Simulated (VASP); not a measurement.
## Na2Sb: energy above the fitted minimum against volume, fitted and tested on a withheld row

System: Na2Sb, 2 Na and 1 Sb in the cell, space group P4/mmm. From the study “A VASP study of Na2Sb (LDA): structure first, properties next”.

Method: Birch-Murnaghan fit, LDA; plane waves and PAW; invented cell (VASP 6.6.1). The k-sampling is coarse for a metal, so the Fermi level, pressures and the shape of the cell carry errors. With an odd electron count and no spin the cell is a metal by construction. All values are for a static lattice at zero temperature.

Results; the value marked ? is withheld:

```tsv
volume (Å³/atom)	energy above the fitted minimum (eV/atom)
28.928	0.01067
29.544	0.00495
30.16	0.00149
30.775	0.00005
31.39	0.00048
32.006	?
32.621	0.00614
```

Fit the rows given and predict the energy above the fitted minimum at volume = 32.006 Å³/atom.

**Law.** Energy against volume follows the Birch–Murnaghan form, which is a polynomial in the Eulerian strain: third order, a cubic in t = (V/30.775)^(−2/3) − 1. In symbols, E = c0 + c1 t + c2 t² + c3 t³, with energy above the fitted minimum in eV/atom.

**Fit.** Least squares on 6 rows gives c0 = 6.0199e-5, c1 = 0.0356435, c2 = 5.1297 and c3 = 0.0840728.

```tsv
volume (Å³/atom)	t	computed	fit	computed − fit
28.928	0.042125	0.01067	0.010671	-0.000001
29.544	0.027588	0.00495	0.004950	0.000000
30.16	0.013548	0.00149	0.001485	0.000005
30.775	0	0.00005	0.000060	-0.000010
31.39	-0.013105	0.00048	0.000474	0.000006
32.621	-0.038091	0.00614	0.006141	-0.000001
```

The slope vanishes at t = -0.003475, so the minimum lies at V = 30.775 × (1 + t)^(−3/2) = 30.94 Å³/atom. There B = V d²E/dV² = (4/9)(1 + t)² (d²E/dt²) / V = 23.4 GPa.

**Prediction.** At volume = 32.006 Å³/atom, t = -0.025808, so the law predicts 0.002556 eV/atom. The computed value is 0.00257 eV/atom, 0.000014 above the prediction. The row lies between fitted rows, so this is an interpolation. The miss is 2.7 times the rms residual of the fit, 0.000005.

Wall times in the study that this comes from, which may hold more runs than are used here (VASP, Na2Sb, 3 atoms, cutoff 400 eV), all on 1 MPI rank of Intel Xeon 6975P-C (Granite Rapids), shared host:

| run | level | k-mesh | runs | wall time |
| --- | --- | --- | --- | --- |
| cell relaxation | LDA | 5×5×4 | 1 | 13 s |
| cell relaxation | LDA | 5×5×6 | 1 | 52 s |
| cell relaxation | LDA | 4×4×7 | 1 | 19 s |
| SCF | LDA | 5×5×7 | 5 | 6.6 to 7.2 s each |
| SCF and bands | LDA | 5×5×7 | 1 | 39 s |
| SCF and DOS | LDA | 7×7×10 | 1 | 21 s |
| SCF and bands | LDA, spin-orbit | 4×4×5 | 1 | 2.2 min |

[Lines on the potential files, build, host, timing and source positions are cut from VASP's logs without a mark.]

[Logs are printed without paths, hosts, clocks, repeated set-up lines and the standing remarks that a program may print on its own settings, such as how far it seeks lower states.]

[Hosts, paths, dates, database ids (printed as entryN), source tags and the programs' standing remarks are cut or masked in the printed files.]

[A measured line is paired with the nearest computed mode of its activity, which favours agreement.]

[In band tables of VASP the shares of atoms and orbitals are scaled to a sum of 1 inside the atoms' spheres.]
